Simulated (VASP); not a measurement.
# LaBi (P6_3/mmc) in VASP: single point with PBEsol

Aim: the single point of LaBi with PBEsol.

Everything below comes from runs of VASP 6.6.1. Logs are shortened: lines on timing, memory, paths and dates and some standing lists are left out, and cuts for length are marked.

## Step 1: The structure

It takes space group P6_3/mmc (No. 194, hexagonal). The conventional cell has a = 5.640 Å, b = 5.640 Å, c = 6.594 Å, α = 90.00°, β = 90.00°, γ = 120.00°. La (site symmetry -6m2) is surrounded by 5 Bi at 3.26 to 3.30 Å. Bi (site symmetry -6m2) is surrounded by 5 La at 3.26 to 3.30 Å.

The cell was built by a generator and needn't be a form met in nature.

## Step 2: Single point, PBEsol

INCAR reads:

```
SYSTEM = LaBi
PREC = Accurate
ENCUT = 520
EDIFF = 1E-6
ISMEAR = -1
SIGMA = 0.02
LREAL = .FALSE.
LASPH = .TRUE.
NELM = 60
ALGO = Normal
ISIF = 2
LWAVE = .FALSE.
LCHARG = .FALSE.
GGA = PS
NBANDS = 34
```

KPOINTS reads:

```
Automatic mesh
0
G
  6 6 4
  0 0 0
```

POSCAR reads:

```
LaBi
1.0
    5.6397212308      0.0000000000      0.0000000000
   -2.8198606154      4.8841418562      0.0000000000
    0.0000000000      0.0000000000      6.5938357271
La Bi
2 2
Direct
    0.3333333333      0.6666666667      0.2500000000
    0.6666666667      0.3333333333      0.7500000000
    0.6666666667      0.3333333333      0.2500000000
    0.3333333333      0.6666666667      0.7500000000
```

Potentials or basis: VASP PAW PBE potentials, release 64 (La, Bi_d).

The run is started by

```bash
$ cat potpaw_PBE.64/La/POTCAR potpaw_PBE.64/Bi_d/POTCAR > POTCAR
$ mpirun -np 1 vasp_std > vasp.out
```

OUTCAR:

```text
SYSTEM = LaBi
   PREC = Accurate
   ENCUT = 520
   EDIFF = 1E-6
   ISMEAR = -1
   LREAL = .FALSE.
   LASPH = .TRUE.
   NELM = 60
   ISIF = 2
   GGA = PS

 ion  position               nearest neighbor table
   1  0.333  0.667  0.250-   3 3.26   3 3.26   3 3.26   4 3.30   4 3.30
   2  0.667  0.333  0.750-   4 3.26   4 3.26   4 3.26   3 3.30   3 3.30
   3  0.667  0.333  0.250-   1 3.26   1 3.26   1 3.26   2 3.30   2 3.30
   4  0.333  0.667  0.750-   2 3.26   2 3.26   2 3.26   1 3.30   1 3.30

  LATTYP: Found a hexagonal cell.
 ALAT       =     5.6397212308
 C/A-ratio  =     1.1691775989

  Lattice vectors:

 A1 = (   5.6397212308,   0.0000000000,   0.0000000000)
 A2 = (  -2.8198606154,   4.8841418562,   0.0000000000)
 A3 = (   0.0000000000,   0.0000000000,   6.5938357271)

Analysis of symmetry for initial positions (statically):
=====================================================================
 Subroutine PRICEL returns:
 Original cell was already a primitive cell.

 Routine SETGRP: Setting up the symmetry group for a
 hexagonal supercell.

 Subroutine GETGRP returns: Found 24 space group operations
 (whereof 12 operations were pure point group operations)
 out of a pool of 24 trial point group operations.

The static configuration has the point symmetry D_3d.
 The point group associated with its full space group is D_6h.

Analysis of symmetry for dynamics (positions and initial velocities):
=====================================================================
 Subroutine PRICEL returns:
 Original cell was already a primitive cell.

 Routine SETGRP: Setting up the symmetry group for a
 hexagonal supercell.

 Subroutine GETGRP returns: Found 24 space group operations
 (whereof 12 operations were pure point group operations)
 out of a pool of 24 trial point group operations.

The dynamic configuration has the point symmetry D_3d.
 The point group associated with its full space group is D_6h.

 Subroutine INISYM returns: Found 24 space group operations
 (whereof 12 operations are pure point group operations),
 and found     1 'primitive' translations

----------------------------------------------------------------------------------------

                                     Primitive cell

  volume of cell :     181.6285

  direct lattice vectors                    reciprocal lattice vectors
     5.639721231  0.000000000  0.000000000     0.177313729  0.102372129  0.000000000
    -2.819860615  4.884141856  0.000000000     0.000000000  0.204744258  0.000000000
     0.000000000  0.000000000  6.593835727     0.000000000  0.000000000  0.151656796

  length of vectors
     5.639721231  5.639721231  6.593835727     0.204744258  0.204744258  0.151656796

  position of ions in fractional coordinates (direct lattice)
     0.333333333  0.666666667  0.250000000
     0.666666667  0.333333333  0.750000000
     0.666666667  0.333333333  0.250000000
     0.333333333  0.666666667  0.750000000

  ion indices of the primitive-cell ions
   primitive index   ion index
                 1           1
                 2           2
                 3           3
                 4           4

----------------------------------------------------------------------------------------

 KPOINTS: Automatic mesh

Automatic generation of k-mesh.
 Grid dimensions read from file:
 generate k-points for:    6    6    4

 Generating k-lattice:

  Cartesian coordinates                     Fractional coordinates (reciprocal lattice)
     0.029552288  0.017062021  0.000000000     0.166666667 -0.000000000  0.000000000
     0.000000000  0.034124043  0.000000000     0.000000000  0.166666667  0.000000000
     0.000000000  0.000000000  0.037914199     0.000000000  0.000000000  0.250000000

  Length of vectors
     0.034124043  0.034124043  0.037914199

  Shift w.r.t. Gamma in fractional coordinates (k-lattice)
     0.000000000  0.000000000  0.000000000

 Subroutine IBZKPT returns following result:
 ===========================================

 Found     21 irreducible k-points:

 Following reciprocal coordinates:
            Coordinates               Weight
  0.000000  0.000000  0.000000      1.000000
  0.166667  0.000000  0.000000      6.000000
  0.333333  0.000000  0.000000      6.000000
  0.500000 -0.000000  0.000000      3.000000
  0.166667  0.166667  0.000000      6.000000
  0.333333  0.166667  0.000000     12.000000
[... 13 lines left out ...]
  0.333333  0.166667  0.500000     12.000000
  0.333333  0.333333  0.500000      2.000000
   k-points           NKPTS =     21   k-points in BZ     NKDIM =     21   number of bands    NBANDS=     34
   number of dos      NEDOS =    301   number of ions     NIONS =      4
   total plane-waves  NPLWV =  88200
   dimension x,y,z NGX =    42 NGY =   42 NGZ =   50
   dimension x,y,z NGXF=    84 NGYF=   84 NGZF=  100
   ions per type =               2   2
   NGX,Y,Z   is equivalent  to a cutoff of  12.38, 12.38, 12.61 a.u.
   NGXF,Y,Z  is equivalent  to a cutoff of  24.76, 24.76, 25.21 a.u.
 SYSTEM =  LaBi
   PREC   = accura    normal or accurate (medium, high low for compatibility)
   ISTART =      0    job   : 0-new  1-cont  2-samecut
   ICHARG =      2    charge: 1-file 2-atom 10-const
   ISPIN  =      1    spin polarized calculation?
   LNONCOLLINEAR =      F non collinear calculations
   LSORBIT =      F    spin-orbit coupling
   LASPH  =      T    aspherical Exc in radial PAW
   ENCUT  =  520.0 eV  38.22 Ry    6.18 a.u.  10.49 10.49 12.26*2*pi/ulx,y,z
   NELM   =     60;   NELMIN=  2; NELMDL= -5     # of ELM steps
   EDIFF  = 0.1E-05   stopping-criterion for ELM
   LREAL  =      F    real-space projection
   EDIFFG = 0.1E-04   stopping-criterion for IOM
   NSW    =      0    number of steps for IOM
   IBRION =     -1    ionic relax: 0-MD 1-quasi-New 2-CG
   NFREE  =      0    steps in history (QN), initial steepest desc. (CG)
   ISIF   =      2    stress and relaxation
   ISYM   =      2    0-nonsym 1-usesym 2-fastsym
   POTIM  = 0.5000    time-step for ionic-motion
   TEBEG  =    0.0;   TEEND  =   0.0 temperature during run
   PSTRESS=    0.0 pullay stress
   NELECT =      52.0000    total number of electrons
   NUPDOWN=      -1.0000    fix difference up-down
   EMIN   =  10.00;   EMAX   =-10.00  energy-range for DOS
   EFERMI =   0.00;   METHOD = LEGACY
   ISMEAR =    -1;   SIGMA  =   0.02  broadening in eV -4-tet -1-fermi 0-gaus
   EFERMI_NEDOS =   21; number of points for ismear=-14 and -15
   IALGO  =     38    algorithm
   IMIX   =      4    mixing-type and parameters
     AMIX     =   0.40;   BMIX     =  1.00
     AMIX_MAG =   1.60;   BMIX_MAG =  1.00
  volume/ion in A,a.u.               =      45.41       306.42
  Fermi-wavevector in a.u.,A,eV,Ry     =   1.078983  2.038982 15.839961  1.164204
  Thomas-Fermi vector in A             =   2.214936
   LORBIT       =      0    0 simple, 1 ext, 2 COOP (PROOUT), +10 PAW based schemes
   GGA     = PS    functional components
   LHFCALC =     F    Hartree Fock is set to
   AEXX    =    0.0000 exact exchange contribution
   IVDW    =     0    specifies the selected vdW correction
   LEPSILON=     F    determine dielectric tensor
   LRPA    =     F    only Hartree local field effects (RPA)
 non-spin polarized calculation
  energy-cutoff  :      520.00
  volume of cell :      181.63
 maximum number of plane-waves:      4926
 NGX is ok and might be reduce to    42
   NGX = 21   NGY = 21   NGZ = 25

 number of electron      51.9999989 magnetization

 Free energy of the ion-electron system (eV)
  ---------------------------------------------------
  ext. energy  EPLUGINS =         0.00000000
  ---------------------------------------------------
  free energy    TOTEN  =       -22.32732614 eV

  energy without entropy =      -22.32693087  energy(sigma->0) =      -22.32712851

 E-fermi :   4.7036     XC(G=0):  -8.4048

 val. band max:        4.4605501927   @ k =   0.3333   0.3333   0.0000
 cond. band min:       4.7038544506   @ k =   0.3333   0.3333   0.0000
 fundamental gap:      0.2433042579
 Fermi energy:         4.7036467156

 k-point     1 :       0.0000    0.0000    0.0000
  band No.  band energies     occupation
      1     -28.4717      2.00000
      2     -28.4576      2.00000
      3     -16.9641      2.00000
      4     -16.9540      2.00000
      5     -16.9540      2.00000
      6     -16.9538      2.00000
[... 26 lines left out ...]
     33       6.3036      0.00000
     34       6.3289      0.00000

 k-point     2 :       0.1667    0.0000    0.0000
  band No.  band energies     occupation
      1     -28.4706      2.00000
      2     -28.4582      2.00000
      3     -16.9659      2.00000
      4     -16.9593      2.00000
      5     -16.9529      2.00000
      6     -16.9514      2.00000
[... 26 lines left out ...]
     33       6.3198      0.00000
     34       6.3352      0.00000

 k-point     3 :       0.3333    0.0000    0.0000
  band No.  band energies     occupation
      1     -28.4680      2.00000
      2     -28.4599      2.00000
      3     -16.9672      2.00000
      4     -16.9627      2.00000
      5     -16.9505      2.00000
      6     -16.9481      2.00000
[... 26 lines left out ...]
     33       6.3139      0.00000
     34       6.3287      0.00000
[... 593 lines left out ...]
 k-point    20 :       0.3333    0.1667    0.5000
  band No.  band energies     occupation
      1     -28.4630      2.00000
      2     -28.4630      2.00000
      3     -16.9831      2.00000
      4     -16.9831      2.00000
      5     -16.9480      2.00000
      6     -16.9480      2.00000
[... 26 lines left out ...]
     33       6.2671      0.00000
     34       6.3217      0.00000

 k-point    21 :       0.3333    0.3333    0.5000
  band No.  band energies     occupation
      1     -28.4629      2.00000
      2     -28.4629      2.00000
      3     -16.9837      2.00000
      4     -16.9837      2.00000
      5     -16.9467      2.00000
      6     -16.9467      2.00000
[... 26 lines left out ...]
     33       6.2822      0.00000
     34       6.3294      0.00000

------------------------ aborting loop because EDIFF is reached ----------------------------------------

  FORCE on cell =-STRESS in cart. coord.  units (eV):
  Direction    XX          YY          ZZ          XY          YZ          ZX
  --------------------------------------------------------------------------------------
  -------------------------------------------------------------------------------------
  Total       -1.4914815     -1.4914815     -2.2584798     -0.0000000      0.0000000      0.0000000
  in kB      -13.1566224    -13.1566224    -19.9224511     -0.0000000      0.0000000      0.0000000
  external PRESSURE =     -15.4118987 kB  Pullay stress =       0.0000000 kB

 VOLUME and BASIS-vectors are now :
 -----------------------------------------------------------------------------
  energy-cutoff  :      520.00
  volume of cell :      181.63
      direct lattice vectors                 reciprocal lattice vectors
     5.639721231  0.000000000  0.000000000     0.177313729  0.102372129  0.000000000
    -2.819860615  4.884141856  0.000000000     0.000000000  0.204744258  0.000000000
     0.000000000  0.000000000  6.593835727     0.000000000  0.000000000  0.151656796

 POSITION                                       TOTAL-FORCE (eV/Angst)
 -----------------------------------------------------------------------------------
     -0.00000      3.25609      1.64846         0.000000     -0.000000      0.000000
      2.81986      1.62805      4.94538        -0.000000      0.000000      0.000000
      2.81986      1.62805      1.64846        -0.000000      0.000000      0.000000
     -0.00000      3.25609      4.94538         0.000000     -0.000000      0.000000
 -----------------------------------------------------------------------------------
    total drift:                                0.000000     -0.000000      0.000000

  FREE ENERGIE OF THE ION-ELECTRON SYSTEM (eV)
  ---------------------------------------------------
  free  energy   TOTEN  =       -22.3273261425 eV

  energy  without entropy=      -22.3269308710  energy(sigma->0) =      -22.32712851
```

Run time: 1.7 min. Hardware: 1 thread of Intel Xeon Platinum 8488C (Sapphire Rapids), shared host; peak memory 0.35 GiB.

Results:

```
Free energy            : -22.3273 eV
Pressure               : -1.5 GPa
Band gap on the k mesh : none (metal or under the smearing width)
```

Stress tensor (GPa, compression positive):
```
-1.32  0.00  0.00
 0.00 -1.32  0.00
 0.00  0.00 -1.99
```

Levels at points of the mesh, in eV from the Fermi level:
```tsv
k point	band 22	band 23	band 24	band 25	band 26	band 27	band 28	band 29	band 30	band 31
(0.00, 0.00, 0.00)	-1.63	-1.53	-1.53	-1.39	0.11	0.71	0.71	0.92	1.51	1.51
(0.50, 0.00, 0.00)	-1.48	-1.20	-1.17	-1.03	-0.51	0.40	1.01	1.10	1.50	1.57
(0.00, 0.00, 0.50)	-2.15	-1.77	-1.77	-1.77	-1.77	1.34	1.34	1.45	1.45	1.45
(0.50, 0.00, 0.50)	-2.73	-1.44	-1.44	-1.18	-1.18	1.24	1.24	1.44	1.44	1.53
```

Caveat: the PAW data sets were made with another functional, which shifts forces and pressure a little; spin-orbit coupling is left out, which moves the levels of the heavy elements.
